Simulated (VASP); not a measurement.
# Si (P4_122) in VASP: a series of runs, part 2 of 2

VASP 6.6.1. The steps go on from the part before.

## 3. Single point, PBE

This run uses another cell than the first one, of 19.62 Å³/atom, 1.231 times its volume.

INCAR

```
  PREC = Accurate
  ENCUT = 520
  EDIFF = 1E-6
  ISMEAR = 0
  SIGMA = 0.1
  LREAL = False
  LASPH = True
  NELM = 80
  ALGO = Normal
  ISIF = 2
  LWAVE = False
  LCHARG = True
  GGA = PE
  LELF = True
  LVHAR = True
  NBANDS = 16
```

KPOINTS

```
Automatic mesh
0
Gamma
  4 4 6
```

POSCAR

```
Si
1.0
    4.5786300596      0.0000000000      0.0000000000
    0.0000000000      4.5786300596      0.0000000000
    0.0000000000      0.0000000000      3.7434813014
Si
4
Direct
    0.3430109131      0.0000000000      0.7500000000
    0.6569890869      0.0000000000      0.2500000000
    0.0000000000      0.3430109131      0.0000000000
    0.0000000000      0.6569890869      0.5000000000
```

Potentials or basis: VASP PAW PBE potentials, release 64 (Si).

Launch:

```
> cat potpaw_PBE.64/Si/POTCAR > POTCAR
> mpirun -np 1 vasp_std > vasp.out
```

OUTCAR:

```text
PREC = Accurate
   ENCUT = 520
   EDIFF = 1E-6
   ISMEAR = 0
   LREAL = False
   LASPH = True
   NELM = 80
   ISIF = 2
   GGA = PE

 ion  position               nearest neighbor table
   1  0.343  0.000  0.750-   2 2.36   2 2.36   4 2.41   3 2.41
   2  0.657  0.000  0.250-   1 2.36   1 2.36   4 2.41   3 2.41
   3  0.000  0.343  0.000-   4 2.36   4 2.36   1 2.41   2 2.41
   4  0.000  0.657  0.500-   3 2.36   3 2.36   1 2.41   2 2.41

  LATTYP: Found a simple tetragonal cell.
 ALAT       =     4.5786300596
 C/A-ratio  =     0.8175985508

  Lattice vectors:

 A1 = (   4.5786300596,   0.0000000000,   0.0000000000)
 A2 = (   0.0000000000,   4.5786300596,   0.0000000000)
 A3 = (   0.0000000000,   0.0000000000,   3.7434813014)

Analysis of symmetry for initial positions (statically):
=====================================================================
 Subroutine PRICEL returns:
 Original cell was already a primitive cell.

 Routine SETGRP: Setting up the symmetry group for a
 simple tetragonal supercell.

 Subroutine GETGRP returns: Found  8 space group operations
 (whereof  2 operations were pure point group operations)
 out of a pool of 16 trial point group operations.

The static configuration has the point symmetry C_2 .
 The point group associated with its full space group is D_4 .

Analysis of symmetry for dynamics (positions and initial velocities):
=====================================================================
 Subroutine PRICEL returns:
 Original cell was already a primitive cell.

 Routine SETGRP: Setting up the symmetry group for a
 simple tetragonal supercell.

 Subroutine GETGRP returns: Found  8 space group operations
 (whereof  2 operations were pure point group operations)
 out of a pool of 16 trial point group operations.

The dynamic configuration has the point symmetry C_2 .
 The point group associated with its full space group is D_4 .

 Subroutine INISYM returns: Found  8 space group operations
 (whereof  2 operations are pure point group operations),
 and found     1 'primitive' translations

----------------------------------------------------------------------------------------

                                     Primitive cell

  volume of cell :      78.4778

  direct lattice vectors                    reciprocal lattice vectors
     4.578630060  0.000000000  0.000000000     0.218405940  0.000000000  0.000000000
     0.000000000  4.578630060  0.000000000     0.000000000  0.218405940  0.000000000
     0.000000000  0.000000000  3.743481301     0.000000000  0.000000000  0.267131026

  length of vectors
     4.578630060  4.578630060  3.743481301     0.218405940  0.218405940  0.267131026

  position of ions in fractional coordinates (direct lattice)
     0.343010913  0.000000000  0.750000000
     0.656989087  0.000000000  0.250000000
     0.000000000  0.343010913  0.000000000
     0.000000000  0.656989087  0.500000000

  ion indices of the primitive-cell ions
   primitive index   ion index
                 1           1
                 2           2
                 3           3
[... 23 lines left out ...]
 Subroutine IBZKPT returns following result:
 ===========================================

 Found     24 irreducible k-points:

 Following reciprocal coordinates:
            Coordinates               Weight
  0.000000  0.000000  0.000000      1.000000
  0.250000  0.000000  0.000000      4.000000
  0.500000  0.000000  0.000000      2.000000
  0.250000  0.250000  0.000000      4.000000
  0.500000  0.250000  0.000000      4.000000
  0.500000  0.500000  0.000000      1.000000
[... 16 lines left out ...]
  0.500000  0.250000  0.500000      4.000000
  0.500000  0.500000  0.500000      1.000000
   k-points           NKPTS =     24   k-points in BZ     NKDIM =     24   number of bands    NBANDS=     16
   number of dos      NEDOS =    301   number of ions     NIONS =      4
   total plane-waves  NPLWV =  36288
   dimension x,y,z NGX =    36 NGY =   36 NGZ =   28
   dimension x,y,z NGXF=    72 NGYF=   72 NGZF=   56
   ions per type =               4
   NGX,Y,Z   is equivalent  to a cutoff of  13.07, 13.07, 12.43 a.u.
   NGXF,Y,Z  is equivalent  to a cutoff of  26.14, 26.14, 24.87 a.u.
 SYSTEM =  unknown system
   PREC   = accura    normal or accurate (medium, high low for compatibility)
   ISTART =      0    job   : 0-new  1-cont  2-samecut
   ICHARG =      2    charge: 1-file 2-atom 10-const
   ISPIN  =      1    spin polarized calculation?
   LNONCOLLINEAR =      F non collinear calculations
   LSORBIT =      F    spin-orbit coupling
   LASPH  =      T    aspherical Exc in radial PAW
   ENCUT  =  520.0 eV  38.22 Ry    6.18 a.u.   8.51  8.51  6.96*2*pi/ulx,y,z
   NELM   =     80;   NELMIN=  2; NELMDL= -5     # of ELM steps
   EDIFF  = 0.1E-05   stopping-criterion for ELM
   LREAL  =      F    real-space projection
   EDIFFG = 0.1E-04   stopping-criterion for IOM
   NSW    =      0    number of steps for IOM
   IBRION =     -1    ionic relax: 0-MD 1-quasi-New 2-CG
   NFREE  =      0    steps in history (QN), initial steepest desc. (CG)
   ISIF   =      2    stress and relaxation
   ISYM   =      2    0-nonsym 1-usesym 2-fastsym
   POTIM  = 0.5000    time-step for ionic-motion
   TEBEG  =    0.0;   TEEND  =   0.0 temperature during run
   PSTRESS=    0.0 pullay stress
   NELECT =      16.0000    total number of electrons
   NUPDOWN=      -1.0000    fix difference up-down
   EMIN   =  10.00;   EMAX   =-10.00  energy-range for DOS
   EFERMI =   0.00;   METHOD = LEGACY
   ISMEAR =     0;   SIGMA  =   0.10  broadening in eV -4-tet -1-fermi 0-gaus
   EFERMI_NEDOS =   21; number of points for ismear=-14 and -15
   IALGO  =     38    algorithm
   IMIX   =      4    mixing-type and parameters
     AMIX     =   0.40;   BMIX     =  1.00
     AMIX_MAG =   1.60;   BMIX_MAG =  1.00
  volume/ion in A,a.u.               =      19.62       132.40
  Fermi-wavevector in a.u.,A,eV,Ry     =   0.963531  1.820810 12.631552  0.928393
  Thomas-Fermi vector in A             =   2.093085
   LORBIT       =      0    0 simple, 1 ext, 2 COOP (PROOUT), +10 PAW based schemes
   GGA     = PE    functional components
   LHFCALC =     F    Hartree Fock is set to
   AEXX    =    0.0000 exact exchange contribution
   IVDW    =     0    specifies the selected vdW correction
   LEPSILON=     F    determine dielectric tensor
   LRPA    =     F    only Hartree local field effects (RPA)
 non-spin polarized calculation
 Gauss-broadening in eV      SIGMA  =   0.10
  energy-cutoff  :      520.00
  volume of cell :       78.48
 maximum number of plane-waves:      2148
 NGX is ok and might be reduce to    36
   NGX = 17   NGY = 17   NGZ = 13

 number of electron      16.0000001 magnetization

 Free energy of the ion-electron system (eV)
  ---------------------------------------------------
  ext. energy  EPLUGINS =         0.00000000
  ---------------------------------------------------
  free energy    TOTEN  =       -20.54681647 eV

  energy without entropy =      -20.54176834  energy(sigma->0) =      -20.54429241

 E-fermi :   6.2200     XC(G=0):  -9.5838

 val. band max:        6.1753187447   @ k =   0.0000   0.0000   0.5000
 cond. band min:       6.2423201967   @ k =   0.5000   0.0000   0.3333
 fundamental gap:      0.0670014520
 Fermi energy:         6.2199672108

 k-point     1 :       0.0000    0.0000    0.0000
  band No.  band energies     occupation
      1      -6.1513      2.00000
      2      -1.4284      2.00000
      3       0.4206      2.00000
      4       0.4206      2.00000
      5       2.9410      2.00000
      6       4.3682      2.00000
[... 433 lines left out ...]
      3      -1.2415      2.00000
      4      -1.2415      2.00000
      5       0.6612      2.00000
      6       0.6612      2.00000
[... 8 lines left out ...]
     15      12.9774      0.00000
     16      12.9774      0.00000

------------------------ aborting loop because EDIFF is reached ----------------------------------------

  FORCE on cell =-STRESS in cart. coord.  units (eV):
  Direction    XX          YY          ZZ          XY          YZ          ZX
  --------------------------------------------------------------------------------------
  -------------------------------------------------------------------------------------
  Total        0.0841714      0.0841714     -0.0777953      0.0000000      0.0000000      0.0000000
  in kB        1.7184162      1.7184162     -1.5882441      0.0000000      0.0000000      0.0000000
  external PRESSURE =       0.6161961 kB  Pullay stress =       0.0000000 kB

 VOLUME and BASIS-vectors are now :
 -----------------------------------------------------------------------------
  energy-cutoff  :      520.00
  volume of cell :       78.48
      direct lattice vectors                 reciprocal lattice vectors
     4.578630060  0.000000000  0.000000000     0.218405940  0.000000000  0.000000000
     0.000000000  4.578630060  0.000000000     0.000000000  0.218405940  0.000000000
     0.000000000  0.000000000  3.743481301     0.000000000  0.000000000  0.267131026

 POSITION                                       TOTAL-FORCE (eV/Angst)
 -----------------------------------------------------------------------------------
      1.57052      0.00000      2.80761         0.031139      0.000000     -0.000000
      3.00811      0.00000      0.93587        -0.031139      0.000000     -0.000000
      0.00000      1.57052      0.00000        -0.000000      0.031139      0.000000
      0.00000      3.00811      1.87174        -0.000000     -0.031139     -0.000000
 -----------------------------------------------------------------------------------
    total drift:                                0.000000     -0.000000     -0.000000

  FREE ENERGIE OF THE ION-ELECTRON SYSTEM (eV)
  ---------------------------------------------------
  free  energy   TOTEN  =       -20.5468164750 eV

  energy  without entropy=      -20.5417683428  energy(sigma->0) =      -20.54429241
```

stdout:

```text
POSCAR found type information on POSCAR Si
 POSCAR found :  1 types and       4 ions
 scaLAPACK will be used
 LDA part: xc-table for (Slater+PW92), standard interpolation
 POSCAR, INCAR and KPOINTS ok, starting setup
 FFT: planning ... GRIDC
 FFT: planning ... GRID_SOFT
 FFT: planning ... GRID
 WAVECAR not read
 entering main loop
```

Wall time 18 s (1 thread of Intel Xeon 6975P-C, shared host); peak memory 0.18 GiB.

What came out:

| Quantity | Value |
| --- | --- |
| Free energy | -20.5468 eV |
| Pressure | 0.1 GPa |
| Largest force | 0.031 eV/Å |
| Band gap on the k mesh | zero (band 8 reaches 6.57 eV, above the bottom of band 9 at 6.18 eV) |

Forces in eV/Å, atoms in the order of the input:
```
Si   0.031  0.000  0.000
Si  -0.031  0.000  0.000
Si   0.000  0.031  0.000
Si   0.000 -0.031  0.000
```

Levels at points of the mesh, in eV from the Fermi level:
| k point | band 4 | band 5 | band 6 | band 7 | band 8 | band 9 | band 10 | band 11 | band 12 | band 13 |
| --- | --- | --- | --- | --- | --- | --- | --- | --- | --- | --- |
| (0.00, 0.00, 0.00) | -5.80 | -3.28 | -1.85 | -1.85 | -0.30 | 1.92 | 1.92 | 3.00 | 3.00 | 3.69 |
| (0.50, 0.00, 0.00) | -4.94 | -3.01 | -2.37 | -1.22 | -1.11 | 0.86 | 1.40 | 2.36 | 4.75 | 4.88 |
| (0.50, 0.50, 0.00) | -5.23 | -1.25 | -1.14 | -0.50 | -0.50 | 1.60 | 2.07 | 3.19 | 3.19 | 4.02 |
| (0.00, 0.00, 0.50) | -5.24 | -3.11 | -3.11 | -2.72 | -2.72 | -0.04 | -0.04 | 3.81 | 3.81 | 4.98 |
| (0.50, 0.00, 0.50) | -7.40 | -2.89 | -2.89 | -1.62 | -1.62 | 0.44 | 0.44 | 1.72 | 1.72 | 5.82 |
| (0.50, 0.50, 0.50) | -7.46 | -5.56 | -5.56 | -2.55 | -2.55 | 4.16 | 4.16 | 4.85 | 4.85 | 6.56 |
